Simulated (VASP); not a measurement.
A cell of Li₃N (alpha) near equilibrium:

```yaml
crystal:
  lattice:
    - [1.80605, -3.12816, 0.00000]
    - [1.80605, 3.12816, 0.00000]
    - [0.00000, 0.00000, 3.84757]
  atoms:
    - { symbol: Li, position: [0.33333, 0.66667, 0.00000] }
    - { symbol: Li, position: [0.66667, 0.33333, 0.00000] }
    - { symbol: Li, position: [0.00000, 0.00000, 0.50000] }
    - { symbol: N, position: [0.00000, 0.00000, 0.00000] }
```

Level of theory: PBEsol GGA, VASP's PBE PAW potentials (set 64) (plane waves; VASP 6.6.1).

```tsv
run	ΔE (meV/atom)	σxx	σyy	σzz	largest shear component, with its sign (GPa)	largest force (eV/Å)	gap (eV)
as it is	0.0	-0.27	-0.27	-0.11	0.00	0.000	1.08
after one change	3.5	-0.12	0.12	-0.19	0.00	0.375	1.09
```
Stress is in GPa, positive when the cell is compressed; gaps are those on the k-mesh, and 0.00 means metallic.

Question: Which change was made?
(A) atom 4 (N) moved by 0.200 Å along y
(B) uniaxial strain of -0.5 % along x with the ions relaxed
(C) biaxial strain of -3.0 % in the yz plane
(D) atom 4 (N) moved by 0.075 Å along y

Answer: D, atom 4 (N) moved by 0.075 Å along y

The compound is Li3N in the alpha structure.
